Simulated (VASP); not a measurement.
# LaSb (F-43m) in VASP: further runs, part 2 of 2

VASP 6.6.1. Earlier steps stand in the parts before.

## (3) Single point, r2SCAN (49.55 Å³/atom)

This run uses another cell than the first one, of 49.55 Å³/atom.

The input, POSCAR:

```
LaSb
1.0
    0.0000000000      3.6729843031      3.6729843031
    3.6729843031      0.0000000000      3.6729843031
    3.6729843031      3.6729843031      0.0000000000
La Sb
1 1
Direct
    0.0000000000      0.0000000000      0.0000000000
    0.2500000000      0.2500000000      0.2500000000
```

The input, INCAR.step1:

```
PREC     = Accurate       # precision mode
ENCUT    = 550            # plane-wave cutoff, eV
ISMEAR   = 0              # smearing method
SIGMA    = 0.01           # smearing width, eV
LREAL    = False          # projectors in reciprocal space
LASPH    = True           # aspherical terms in the spheres
NELM     = 200            # most SCF steps
NBANDS   = 15             # bands
GGA      = PE             # functional
ALGO     = Normal         # electronic algorithm
EDIFF    = 1E-5           # SCF threshold, eV
LWAVE    = True           # write WAVECAR
LCHARG   = False          # write CHGCAR
GGA_COMPAT= False        
LMAXMIX  = 6              # l up to which the mixer works
```

The input, INCAR.step2:

```
PREC     = Accurate       # precision mode
ENCUT    = 550            # plane-wave cutoff, eV
EDIFF    = 1E-6           # SCF threshold, eV
ISMEAR   = 0              # smearing method
SIGMA    = 0.01           # smearing width, eV
LREAL    = False          # projectors in reciprocal space
LASPH    = True           # aspherical terms in the spheres
NELM     = 200            # most SCF steps
ALGO     = Normal         # electronic algorithm
ISIF     = 2              # what is computed and relaxed
LWAVE    = False          # write WAVECAR
LCHARG   = True           # write CHGCAR
METAGGA  = R2SCAN         # meta-GGA
LMIXTAU  = True         
LELF     = True           # ELF
LVHAR    = True         
NBANDS   = 15             # bands
ISTART   = 1            
GGA_COMPAT= False        
LMAXMIX  = 6              # l up to which the mixer works
```

The input, KPOINTS:

```
regular mesh
0
Gamma
  6 6 6
```

Potentials or basis: VASP PAW PBE potentials, release 64 (La, Sb).

Run with:

```bash
> cat potpaw_PBE.64/La/POTCAR potpaw_PBE.64/Sb/POTCAR > POTCAR
> cp INCAR.step1 INCAR
> mpirun -np 1 vasp_std > vasp.out
> cp INCAR.step2 INCAR
> mpirun -np 1 vasp_std > vasp.out
```

OUTCAR:

```text
PREC = Accurate
   ENCUT = 550
   EDIFF = 1E-6
   ISMEAR = 0
   LREAL = False
   LASPH = True
   NELM = 200
   ISIF = 2
   METAGGA = R2SCAN
   ISTART = 1

 ion  position               nearest neighbor table
   1  0.000  0.000  0.000-   2 3.18   2 3.18   2 3.18   2 3.18
   2  0.250  0.250  0.250-   1 3.18   1 3.18   1 3.18   1 3.18

  LATTYP: Found a face centered cubic cell.
 ALAT       =     7.3459686062

  Lattice vectors:

 A1 = (   0.0000000000,   3.6729843031,   3.6729843031)
[... 463 lines left out ...]
------------------------ aborting loop because EDIFF is reached ----------------------------------------

  FORCE on cell =-STRESS in cart. coord.  units (eV):
  Direction    XX          YY          ZZ          XY          YZ          ZX
  --------------------------------------------------------------------------------------
  -------------------------------------------------------------------------------------
  Total       -0.5939303     -0.5939303     -0.5939303     -0.0000000      0.0000000      0.0000000
  in kB       -9.6019371     -9.6019371     -9.6019371     -0.0000000      0.0000000      0.0000000
  external PRESSURE =      -9.6019371 kB  Pullay stress =       0.0000000 kB

 VOLUME and BASIS-vectors are now :
 -----------------------------------------------------------------------------
  energy-cutoff  :      550.00
  volume of cell :       99.10
      direct lattice vectors                 reciprocal lattice vectors
     0.000000000  3.672984303  3.672984303    -0.136129087  0.136129087  0.136129087
     3.672984303  0.000000000  3.672984303     0.136129087 -0.136129087  0.136129087
     3.672984303  3.672984303  0.000000000     0.136129087  0.136129087 -0.136129087

 POSITION                                       TOTAL-FORCE (eV/Angst)
 -----------------------------------------------------------------------------------
      0.00000      0.00000      0.00000         0.000000     -0.000000     -0.000000
      1.83649      1.83649      1.83649        -0.000000      0.000000      0.000000
 -----------------------------------------------------------------------------------
    total drift:                                0.000000      0.000000      0.000000

  FREE ENERGIE OF THE ION-ELECTRON SYSTEM (eV)
  ---------------------------------------------------
  free  energy   TOTEN  =       -57.3714593098 eV

  energy  without entropy=      -57.3714593098  energy(sigma->0) =      -57.37145931
```

OUTCAR.step1:

```text
PREC = Accurate
   ENCUT = 550
   ISMEAR = 0
   LREAL = False
   LASPH = True
[... 498 lines left out ...]
      0.00000      0.00000      0.00000        -0.000000     -0.000000     -0.000000
      1.83649      1.83649      1.83649         0.000000      0.000000      0.000000
 -----------------------------------------------------------------------------------
    total drift:                                0.000000      0.000000      0.000000

  FREE ENERGIE OF THE ION-ELECTRON SYSTEM (eV)
  ---------------------------------------------------
  free  energy   TOTEN  =       -10.4840733936 eV

  energy  without entropy=      -10.4840733936  energy(sigma->0) =      -10.48407339
```

OSZICAR.step1:

```text
N       E                     dE             d eps       ncg     rms          rms(c)
DAV:   1     0.143130183438E+03    0.14313E+03   -0.53434E+03   480   0.114E+03
DAV:   2     0.606536833717E+01   -0.13706E+03   -0.12648E+03   670   0.176E+02
DAV:   3    -0.100728925826E+02   -0.16138E+02   -0.15870E+02   710   0.103E+02
DAV:   4    -0.108444813764E+02   -0.77159E+00   -0.76913E+00   853   0.178E+01
DAV:   5    -0.108638370194E+02   -0.19356E-01   -0.19337E-01   659   0.293E+00    0.363E+00
DAV:   6    -0.105123746303E+02    0.35146E+00   -0.83828E-01   700   0.356E+00    0.237E+00
DAV:   7    -0.104687709409E+02    0.43604E-01   -0.37572E-01   776   0.290E+00    0.100E+00
DAV:   8    -0.104822778307E+02   -0.13507E-01   -0.54664E-02   890   0.202E+00    0.290E-01
DAV:   9    -0.104839229315E+02   -0.16451E-02   -0.65131E-03   872   0.969E-01    0.140E-01
DAV:  10    -0.104838310653E+02    0.91866E-04   -0.60907E-04   810   0.226E-01    0.763E-02
DAV:  11    -0.104840577360E+02   -0.22667E-03   -0.50422E-04   758   0.155E-01    0.176E-02
DAV:  12    -0.104840714465E+02   -0.13710E-04   -0.53539E-05   703   0.645E-02    0.737E-03
DAV:  13    -0.104840733936E+02   -0.19471E-05   -0.66713E-06   543   0.184E-02
   1 F= -.10484073E+02 E0= -.10484073E+02  d E =-.983036E-23
```

Wall time 4.8 min (1 thread of Intel Xeon 8259CL, shared host); peak memory 0.28 GiB.

Results:

* Free energy: -57.3715 eV
* Pressure: -1.0 GPa
* Band gap on the k mesh: 1.58 eV

Levels at points of the mesh, in eV from the valence-band top:
```tsv
k point	band 5	band 6	band 7	band 8	band 9	band 10	band 11	band 12
(0.00, 0.00, 0.00)	-7.96	-0.88	-0.88	-0.88	2.03	2.60	2.60	2.60
(0.50, 0.00, 0.00)	-7.54	-1.16	-0.56	-0.56	2.40	2.50	2.51	2.51
(0.50, 0.50, 0.00)	-7.39	-1.60	-0.01	-0.01	1.63	2.46	2.56	2.60
```

Caveat: the structure was generated, so it needn't be the stable form of LaSb; the PAW data sets were made with another functional, which shifts forces and pressure a little; spin-orbit coupling is left out, which moves the levels of the heavy elements. A k mesh can miss the band edges.

## (4) Single point, r2SCAN (50.99 Å³/atom)

This run uses another cell than the first one, of 50.99 Å³/atom.

The input, POSCAR:

```
LaSb
1.0
    0.0000000000      3.7083036265      3.7083036265
    3.7083036265      0.0000000000      3.7083036265
    3.7083036265      3.7083036265      0.0000000000
La Sb
1 1
Direct
    0.0000000000      0.0000000000      0.0000000000
    0.2500000000      0.2500000000      0.2500000000
```

The input, INCAR.step1:

```
  ALGO = Normal
  EDIFF = 1E-5
  ENCUT = 550
  GGA = PE
  GGA_COMPAT = F
  ISMEAR = 0
  LASPH = T
  LCHARG = F
  LMAXMIX = 6
  LREAL = F
  LWAVE = T
  NBANDS = 15
  NELM = 200
  PREC = Accurate
  SIGMA = 0.01
```

The input, INCAR.step2:

```
  ALGO = Normal
  EDIFF = 1E-6
  ENCUT = 550
  GGA_COMPAT = F
  ISIF = 2
  ISMEAR = 0
  ISTART = 1
  LASPH = T
  LCHARG = F
  LMAXMIX = 6
  LMIXTAU = T
  LREAL = F
  LWAVE = F
  METAGGA = R2SCAN
  NBANDS = 15
  NELM = 200
  PREC = Accurate
  SIGMA = 0.01
```

The input, KPOINTS:

```
k-points
0
Gamma
  6 6 6
```

Run with:

```bash
> cat potpaw_PBE.64/La/POTCAR potpaw_PBE.64/Sb/POTCAR > POTCAR
> cp INCAR.step1 INCAR
> mpirun -np 1 vasp_std > vasp.out
> cp INCAR.step2 INCAR
> mpirun -np 1 vasp_std > vasp.out
```

It took 4.7 min on 1 thread of Intel Xeon 8259CL, shared host; peak memory 0.28 GiB.

It converged, with:

```yaml
Free_energy: -57.3467 eV
Pressure: -1.8 GPa
Band_gap_on_the_k_mesh: 1.60 eV
```

Levels at points of the mesh, in eV from the valence-band top:
```csv
k point,band 5,band 6,band 7,band 8,band 9,band 10,band 11,band 12
"(0.00, 0.00, 0.00)",-7.90,-0.83,-0.83,-0.83,1.99,2.52,2.52,2.52
"(0.50, 0.00, 0.00)",-7.50,-1.13,-0.53,-0.53,2.34,2.44,2.44,2.44
"(0.50, 0.50, 0.00)",-7.37,-1.53,-0.01,-0.01,1.65,2.40,2.48,2.52
```

Caveat: the structure was generated, so it needn't be the stable form of LaSb; the PAW data sets were made with another functional, which shifts forces and pressure a little; spin-orbit coupling is left out, which moves the levels of the heavy elements. A k mesh can miss the band edges.

## (5) Overview

| cell | gap on the mesh (eV) | pressure (GPa) |
| --- | --- | --- |
| a = 5.143 Å, angles 60.0°, 2 atoms | 1.55 | 0.0 |
| a = 5.194 Å, angles 60.0°, 2 atoms | 1.58 | -1.0 |
| a = 5.244 Å, angles 60.0°, 2 atoms | 1.60 | -1.8 |

Alike in all rows: task single point; level r2SCAN; potentials or basis VASP PAW PBE potentials, release 64 (La, Sb); no spin polarisation; k mesh 6 × 6 × 6; cutoff (eV) 550; smearing gaussian 0.01 eV.

Caveats: the structure was generated, so it needn't be the stable form of LaSb; the PAW data sets were made with another functional, which shifts forces and pressure a little; spin-orbit coupling is left out, which moves the levels of the heavy elements.

Absolute energies hang on the potentials; compare differences alone.
